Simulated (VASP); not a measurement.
# SmO (Fm-3m) in VASP: further runs

Runs on SmO. Level: LDA+U. Tasks: single point.

All numbers are computed with VASP 6.6.1; they aren't measurements. Logs are shortened: lines on timing, memory, paths and dates and some standing lists are left out, and cuts for length are marked.

**1. The cell of the first run**

The structure is cubic, space group Fm-3m (No. 225). Conventional cell: a = 5.032 Å, b = 5.032 Å, c = 5.032 Å, α = 90.00°, β = 90.00°, γ = 90.00°. Within 3.3 Å of Sm (site symmetry m-3m) lie 6 O at 2.52 Å. Within 3.3 Å of O (site symmetry m-3m) lie 6 Sm at 2.52 Å.

**2. Single point, LDA+U, collinear spin**

The input, INCAR:

```
SYSTEM = SmO
PREC = Accurate
ENCUT = 600
EDIFF = 1E-6
ISMEAR = 0
SIGMA = 0.05
LREAL = .FALSE.
LASPH = .TRUE.
NELM = 200
ALGO = Normal
ISIF = 2
LWAVE = .FALSE.
LCHARG = .FALSE.
ISPIN = 2
MAGMOM = 5.96 -0.05
LORBIT = 11
LMAXMIX = 6
LDAU = .TRUE.
LDAUTYPE = 1
LDAUL = 3 -1
LDAUU = 2 0
LDAUJ = 0.9 0
LDAUPRINT = 1
GGA = CA
NBANDS = 22
GGA_COMPAT = .FALSE.
```

The input, KPOINTS:

```
regular mesh
0
G
  7 7 7
  0 0 0
```

The input, POSCAR:

```
SmO
1.0
    0.0000000000      2.5159987300      2.5159987300
    2.5159987300      0.0000000000      2.5159987300
    2.5159987300      2.5159987300      0.0000000000
Sm O
1 1
Direct
    0.5000000000      0.5000000000      0.5000000000
    0.0000000000      0.0000000000      0.0000000000
```

Potentials or basis: VASP PAW PBE potentials, release 64 (Sm, O).

Run with:

```console
$ cat potpaw_PBE.64/Sm/POTCAR potpaw_PBE.64/O/POTCAR > POTCAR
$ mpirun -np 1 vasp_std > vasp.out
```

OUTCAR:

```text
SYSTEM = SmO
   PREC = Accurate
   ENCUT = 600
   EDIFF = 1E-6
   ISMEAR = 0
   LREAL = .FALSE.
   LASPH = .TRUE.
   NELM = 200
   ISIF = 2
   ISPIN = 2
   LORBIT = 11
   GGA = CA

 ion  position               nearest neighbor table
   1  0.500  0.500  0.500-   2 2.52   2 2.52   2 2.52   2 2.52   2 2.52   2 2.52
   2  0.000  0.000  0.000-   1 2.52   1 2.52   1 2.52   1 2.52   1 2.52   1 2.52

  LATTYP: Found a face centered cubic cell.
 ALAT       =     5.0319974600

  Lattice vectors:

 A1 = (   0.0000000000,   2.5159987300,   2.5159987300)
 A2 = (   2.5159987300,   0.0000000000,   2.5159987300)
 A3 = (   2.5159987300,   2.5159987300,   0.0000000000)

Analysis of symmetry for initial positions (statically):
=====================================================================
 Subroutine PRICEL returns:
 Original cell was already a primitive cell.

 Routine SETGRP: Setting up the symmetry group for a
 face centered cubic supercell.

 Subroutine GETGRP returns: Found 48 space group operations
 (whereof 48 operations were pure point group operations)
 out of a pool of 48 trial point group operations.

The static configuration has the point symmetry O_h .

Analysis of symmetry for dynamics (positions and initial velocities):
=====================================================================
 Subroutine PRICEL returns:
 Original cell was already a primitive cell.

 Routine SETGRP: Setting up the symmetry group for a
 face centered cubic supercell.

 Subroutine GETGRP returns: Found 48 space group operations
 (whereof 48 operations were pure point group operations)
 out of a pool of 48 trial point group operations.

The dynamic configuration has the point symmetry O_h .

Analysis of structural, dynamic, and magnetic symmetry:
=====================================================================
 Subroutine PRICEL returns:
 Original cell was already a primitive cell.

 Routine SETGRP: Setting up the symmetry group for a
 face centered cubic supercell.

 Subroutine GETGRP returns: Found 48 space group operations
 (whereof 48 operations were pure point group operations)
 out of a pool of 48 trial point group operations.

The overall configuration has the point symmetry O_h .

 Subroutine INISYM returns: Found 48 space group operations
 (whereof 48 operations are pure point group operations),
 and found     1 'primitive' translations

----------------------------------------------------------------------------------------

                                     Primitive cell

  volume of cell :      31.8538

  direct lattice vectors                    reciprocal lattice vectors
     0.000000000  2.515998730  2.515998730    -0.198728240  0.198728240  0.198728240
     2.515998730  0.000000000  2.515998730     0.198728240 -0.198728240  0.198728240
     2.515998730  2.515998730  0.000000000     0.198728240  0.198728240 -0.198728240

  length of vectors
     3.558159527  3.558159527  3.558159527     0.344207409  0.344207409  0.344207409

  position of ions in fractional coordinates (direct lattice)
     0.500000000  0.500000000  0.500000000
     0.000000000  0.000000000  0.000000000

  ion indices of the primitive-cell ions
   primitive index   ion index
                 1           1
                 2           2

----------------------------------------------------------------------------------------

 KPOINTS: regular mesh

Automatic generation of k-mesh.
 Grid dimensions read from file:
 generate k-points for:    7    7    7

 Generating k-lattice:

  Cartesian coordinates                     Fractional coordinates (reciprocal lattice)
    -0.028389749  0.028389749  0.028389749     0.142857143  0.000000000  0.000000000
[... 66 lines left out ...]
   NUPDOWN=      -1.0000    fix difference up-down
   EMIN   =  10.00;   EMAX   =-10.00  energy-range for DOS
   EFERMI =   0.00;   METHOD = LEGACY
   ISMEAR =     0;   SIGMA  =   0.05  broadening in eV -4-tet -1-fermi 0-gaus
   EFERMI_NEDOS =   21; number of points for ismear=-14 and -15
   IALGO  =     38    algorithm
   IMIX   =      4    mixing-type and parameters
     AMIX     =   0.40;   BMIX     =  1.00
     AMIX_MAG =   1.60;   BMIX_MAG =  1.00
  volume/ion in A,a.u.               =      15.93       107.48
  Fermi-wavevector in a.u.,A,eV,Ry     =   1.447089  2.734602 28.491514  2.094067
  Thomas-Fermi vector in A             =   2.565084
   LORBIT       =     11    0 simple, 1 ext, 2 COOP (PROOUT), +10 PAW based schemes
 LDA+U is selected, type is set to LDAUTYPE =  1
   angular momentum for each species LDAUL =     3   -1
   U (eV)           for each species LDAUU =   2.0  0.0
   J (eV)           for each species LDAUJ =   0.9  0.0
   GGA     = CA    functional components
   LHFCALC =     F    Hartree Fock is set to
   AEXX    =    0.0000 exact exchange contribution
   IVDW    =     0    specifies the selected vdW correction
   LEPSILON=     F    determine dielectric tensor
   LRPA    =     F    only Hartree local field effects (RPA)
 spin polarized calculation
 Gauss-broadening in eV      SIGMA  =   0.05
  energy-cutoff  :      600.00
  volume of cell :       31.85
 maximum number of plane-waves:      1073
   NGX = 15   NGY = 15   NGZ = 15

atom =   1  type =  1  l = 3

 onsite density matrix

spin component  1

  0.8661  0.0000 -0.0820 -0.0000  0.0000  0.0000  0.0000
  0.0000  0.1246  0.0000  0.0000 -0.0000  0.0000  0.0000
 -0.0820  0.0000  0.9085  0.0000  0.0000  0.0000  0.0000
 -0.0000  0.0000  0.0000  0.8026  0.0000 -0.0000  0.0000
  0.0000 -0.0000  0.0000  0.0000  0.9085 -0.0000  0.0820
  0.0000  0.0000  0.0000 -0.0000 -0.0000  0.9720  0.0000
  0.0000  0.0000  0.0000  0.0000  0.0820  0.0000  0.8661

spin component  2

  0.0068  0.0000  0.0031 -0.0000  0.0000 -0.0000  0.0000
  0.0000  0.0026 -0.0000 -0.0000 -0.0000 -0.0000 -0.0000
  0.0031 -0.0000  0.0052  0.0000  0.0000 -0.0000  0.0000
 -0.0000 -0.0000  0.0000  0.0092  0.0000 -0.0000 -0.0000
  0.0000 -0.0000  0.0000  0.0000  0.0052 -0.0000 -0.0031
 -0.0000 -0.0000 -0.0000 -0.0000 -0.0000  0.0028 -0.0000
  0.0000 -0.0000  0.0000 -0.0000 -0.0031 -0.0000  0.0068

 occupancies and eigenvectors

  o =  0.0026  v =  0.0000  0.0000  0.0000  0.0000  0.0000  0.0000  0.0000 -0.0000  1.0000  0.0000  0.0000 -0.0000  0.0000 -0.0000      0.0000  0.0000  0.0000  0.0000  0.0000  0.0000  0.0000  0.0000  0.0000  0.0000  0.0000  0.0000  0.0000  0.0000
  o =  0.0028  v =  0.0000  0.0000  0.0000  0.0000  0.0000  0.0000  0.0000 -0.0044  0.0000  0.0056  0.0000  0.7905  0.0006  0.6124      0.0000  0.0000  0.0000  0.0000  0.0000  0.0000  0.0000  0.0000  0.0000  0.0000  0.0000  0.0000  0.0000  0.0000
  o =  0.0028  v =  0.0000  0.0000  0.0000  0.0000  0.0000  0.0000  0.0000 -0.6123 -0.0000  0.7905 -0.0000 -0.0056  0.0082 -0.0044      0.0000  0.0000  0.0000  0.0000  0.0000  0.0000  0.0000  0.0000  0.0000  0.0000  0.0000  0.0000  0.0000  0.0000
  o =  0.0028  v =  0.0000  0.0000  0.0000  0.0000  0.0000  0.0000  0.0000  0.0050 -0.0000 -0.0065  0.0000 -0.0005  1.0000 -0.0004      0.0000  0.0000  0.0000  0.0000  0.0000  0.0000  0.0000  0.0000  0.0000  0.0000  0.0000  0.0000  0.0000  0.0000
  o =  0.0092  v =  0.0000  0.0000  0.0000  0.0000  0.0000  0.0000  0.0000  0.0002 -0.0000  0.0002 -0.0018  0.6124 -0.0000 -0.7906      0.0000  0.0000  0.0000  0.0000  0.0000  0.0000  0.0000  0.0000  0.0000  0.0000  0.0000  0.0000  0.0000  0.0000
  o =  0.0092  v =  0.0000  0.0000  0.0000  0.0000  0.0000  0.0000  0.0000 -0.7877  0.0000 -0.6101 -0.0856  0.0001  0.0000 -0.0001      0.0000  0.0000  0.0000  0.0000  0.0000  0.0000  0.0000  0.0000  0.0000  0.0000  0.0000  0.0000  0.0000  0.0000
  o =  0.0092  v =  0.0000  0.0000  0.0000  0.0000  0.0000  0.0000  0.0000 -0.0677 -0.0000 -0.0524  0.9963  0.0011 -0.0000 -0.0014      0.0000  0.0000  0.0000  0.0000  0.0000  0.0000  0.0000  0.0000  0.0000  0.0000  0.0000  0.0000  0.0000  0.0000
  o =  0.1246  v = -0.0000  1.0000 -0.0000  0.0000  0.0000 -0.0000 -0.0000  0.0000  0.0000  0.0000  0.0000  0.0000  0.0000  0.0000      0.0000  0.0000  0.0000  0.0000  0.0000  0.0000  0.0000  0.0000  0.0000  0.0000  0.0000  0.0000  0.0000  0.0000
  o =  0.8026  v = -0.0016  0.0000 -0.0013 -0.9946 -0.0637  0.0000  0.0822  0.0000  0.0000  0.0000  0.0000  0.0000  0.0000  0.0000      0.0000  0.0000  0.0000  0.0000  0.0000  0.0000  0.0000  0.0000  0.0000  0.0000  0.0000  0.0000  0.0000  0.0000
  o =  0.8026  v = -0.0003  0.0000 -0.0002  0.1040 -0.6091 -0.0000  0.7863  0.0000  0.0000  0.0000  0.0000  0.0000  0.0000  0.0000      0.0000  0.0000  0.0000  0.0000  0.0000  0.0000  0.0000  0.0000  0.0000  0.0000  0.0000  0.0000  0.0000  0.0000
  o =  0.8026  v =  0.7906  0.0000  0.6124 -0.0020 -0.0004 -0.0000  0.0005  0.0000  0.0000  0.0000  0.0000  0.0000  0.0000  0.0000      0.0000  0.0000  0.0000  0.0000  0.0000  0.0000  0.0000  0.0000  0.0000  0.0000  0.0000  0.0000  0.0000  0.0000
  o =  0.9720  v = -0.6124  0.0000  0.7906  0.0000  0.0012 -0.0044  0.0009  0.0000  0.0000  0.0000  0.0000  0.0000  0.0000  0.0000      0.0000  0.0000  0.0000  0.0000  0.0000  0.0000  0.0000  0.0000  0.0000  0.0000  0.0000  0.0000  0.0000  0.0000
  o =  0.9720  v =  0.0022 -0.0000 -0.0028 -0.0000 -0.2864 -0.9321 -0.2218  0.0000  0.0000  0.0000  0.0000  0.0000  0.0000  0.0000      0.0000  0.0000  0.0000  0.0000  0.0000  0.0000  0.0000  0.0000  0.0000  0.0000  0.0000  0.0000  0.0000  0.0000
  o =  0.9720  v =  0.0018 -0.0000 -0.0024 -0.0000  0.7369 -0.3623  0.5708  0.0000  0.0000  0.0000  0.0000  0.0000  0.0000  0.0000      0.0000  0.0000  0.0000  0.0000  0.0000  0.0000  0.0000  0.0000  0.0000  0.0000  0.0000  0.0000  0.0000  0.0000

 number of electron      21.9999998 magnetization       5.7198502

 Free energy of the ion-electron system (eV)
  ---------------------------------------------------
  ext. energy  EPLUGINS =         0.00000000
  ---------------------------------------------------
  free energy    TOTEN  =       -20.91932591 eV

  energy without entropy =      -20.91657813  energy(sigma->0) =      -20.91795202

 E-fermi :   4.9576     XC(G=0): -11.7648

 val. band max:        4.9467993978   @ k =   0.2857   0.1429   0.0000
 cond. band min:       4.9837320546   @ k =   0.4286   0.4286   0.0000
 fundamental gap:      0.0369326568
 Fermi energy:         4.9575624480

 spin component 1

 k-point     1 :       0.0000    0.0000    0.0000
  band No.  band energies     occupation
      1     -34.9299      1.00000
      2     -14.1223      1.00000
      3     -14.1223      1.00000
      4     -14.1223      1.00000
      5     -13.7178      1.00000
      6       0.8075      1.00000
[... 489 lines left out ...]
     21      14.4767      0.00000
     22      16.5279      0.00000
 Fermi energy:         4.9575624480

 spin component 2

 k-point     1 :       0.0000    0.0000    0.0000
  band No.  band energies     occupation
      1     -32.6621      1.00000
      2     -13.7381      1.00000
      3     -12.3371      1.00000
      4     -12.3371      1.00000
      5     -12.3371      1.00000
      6       0.9586      1.00000
[... 489 lines left out ...]
     21      15.3546      0.00000
     22      17.5478      0.00000

------------------------ aborting loop because EDIFF is reached ----------------------------------------

  FORCE on cell =-STRESS in cart. coord.  units (eV):
  Direction    XX          YY          ZZ          XY          YZ          ZX
  --------------------------------------------------------------------------------------
  -------------------------------------------------------------------------------------
  Total       -1.7828058     -1.7828058     -1.7828058      0.0000000      0.0000000      0.0000000
  in kB      -89.6712829    -89.6712829    -89.6712829      0.0000000      0.0000000      0.0000000
  external PRESSURE =     -89.6712829 kB  Pullay stress =       0.0000000 kB

 VOLUME and BASIS-vectors are now :
 -----------------------------------------------------------------------------
  energy-cutoff  :      600.00
  volume of cell :       31.85
      direct lattice vectors                 reciprocal lattice vectors
     0.000000000  2.515998730  2.515998730    -0.198728240  0.198728240  0.198728240
     2.515998730  0.000000000  2.515998730     0.198728240 -0.198728240  0.198728240
     2.515998730  2.515998730  0.000000000     0.198728240  0.198728240 -0.198728240

 POSITION                                       TOTAL-FORCE (eV/Angst)
 -----------------------------------------------------------------------------------
      2.51600      2.51600      2.51600         0.000000      0.000000     -0.000000
      0.00000      0.00000      0.00000        -0.000000     -0.000000      0.000000
 -----------------------------------------------------------------------------------
    total drift:                                0.000000      0.000000      0.000000

  FREE ENERGIE OF THE ION-ELECTRON SYSTEM (eV)
  ---------------------------------------------------
  free  energy   TOTEN  =       -20.9193259051 eV

  energy  without entropy=      -20.9165781283  energy(sigma->0) =      -20.91795202

 total charge

# of ion       s       p       d       f       tot
--------------------------------------------------
    1        2.013   5.634   0.500   5.478  13.625
    2        1.540   3.387   0.000   0.000   4.927
--------------------------------------------------
tot          3.553   9.021   0.500   5.478  18.552

 magnetization (x)

# of ion       s       p       d       f       tot
--------------------------------------------------
    1       -0.010  -0.061   0.111   5.403   5.444
    2       -0.005  -0.073   0.000   0.000  -0.077
--------------------------------------------------
tot         -0.015  -0.134   0.111   5.403   5.366
```

Wall time 67 s (1 thread of Intel Xeon 8481C, shared host); peak memory 0.18 GiB.

What came out:

```yaml
Free_energy: -20.9193 eV
Pressure: -9.0 GPa
Net_moment: 5.72 μB per cell
Site_moments: Sm +5.44; O -0.08 μB
Valence_electrons_inside_the_program's_atomic_spheres: Sm 13.62; O 4.93
```

Levels at points of the mesh, in eV from the Fermi level:
Spin up:
```
           k point  band 12  band 13  band 14  band 15  band 16  band 17
(0.00, 0.00, 0.00)    -0.12     0.22     0.24     0.24     0.24     1.46
```
Spin down:
```csv
k point,band 6,band 7,band 8,band 9,band 10,band 11
"(0.00, 0.00, 0.00)",-4.00,-4.00,-4.00,0.81,2.01,2.22
```

Eigenvalues of the final occupation matrices:
| site | spin | trace | eigenvalues |
| --- | --- | --- | --- |
| site 1 f | 1 | 5.45 | 0.12 0.80 0.80 0.80 0.97 0.97 0.97 |
| site 1 f | 2 | 0.04 | 0.00 0.00 0.00 0.00 0.01 0.01 0.01 |

Caveat: the magnetic or orbital state may not be the lowest; the cell stands under tension; the PAW data sets were made with another functional, which shifts forces and pressure a little; spin-orbit coupling is left out, which moves the levels of the heavy elements.

**3. Single point, LDA+U, collinear spin**

The input, INCAR:

```
  PREC = Accurate
  ENCUT = 600
  EDIFF = 1E-6
  ISMEAR = 0
  SIGMA = 0.05
  LREAL = False
  LASPH = True
  NELM = 200
  ALGO = Normal
  ISIF = 2
  LWAVE = False
  LCHARG = True
  ISPIN = 2
  MAGMOM = 5.97 -0.07
  LORBIT = 11
  LMAXMIX = 6
  LDAU = True
  LDAUTYPE = 1
  LDAUL = 3 -1
  LDAUU = 2 0
  LDAUJ = 0.9 0
  LDAUPRINT = 1
  GGA = CA
  LELF = True
  LVHAR = True
  NBANDS = 22
  GGA_COMPAT = False
```

The input, KPOINTS:

```
Automatic mesh
0
Gamma
  7 7 7
```

POSCAR is that of step 2.

Potentials or basis: VASP PAW PBE potentials, release 64 (Sm, O).

Run with:

```console
$ cat potpaw_PBE.64/Sm/POTCAR potpaw_PBE.64/O/POTCAR > POTCAR
$ mpirun -np 1 vasp_std > vasp.out
```

It used 39 s of CPU time on 1 thread of Intel(R) Xeon(R) Processor (Emerald Rapids), with other jobs on the host.

The run converged. Its results:

* Free energy: -20.9193 eV
* Pressure: -9.0 GPa
* Net moment: 5.72 μB per cell
* Site moments: Sm +5.44; O -0.08 μB
* Valence electrons inside the program's atomic spheres: Sm 13.62; O 4.93

Levels at points of the mesh, in eV from the Fermi level:
Spin up:
```csv
k point,band 12,band 13,band 14,band 15,band 16,band 17
"(0.00, 0.00, 0.00)",-0.12,0.22,0.24,0.24,0.24,1.46
```
Spin down:
| k point | band 5 | band 6 | band 7 | band 8 | band 9 | band 10 | band 11 | band 12 |
| --- | --- | --- | --- | --- | --- | --- | --- | --- |
| (0.00, 0.00, 0.00) | -17.29 | -4.00 | -4.00 | -4.00 | 0.81 | 2.01 | 2.22 | 2.22 |

Eigenvalues of the final occupation matrices:
```tsv
site	spin	trace	eigenvalues
site 1 f	1	5.45	0.12 0.80 0.80 0.80 0.97 0.97 0.97
site 1 f	2	0.04	0.00 0.00 0.00 0.00 0.01 0.01 0.01
```

Caveat: the magnetic or orbital state may not be the lowest; the cell stands under tension; the PAW data sets were made with another functional, which shifts forces and pressure a little; spin-orbit coupling is left out, which moves the levels of the heavy elements.
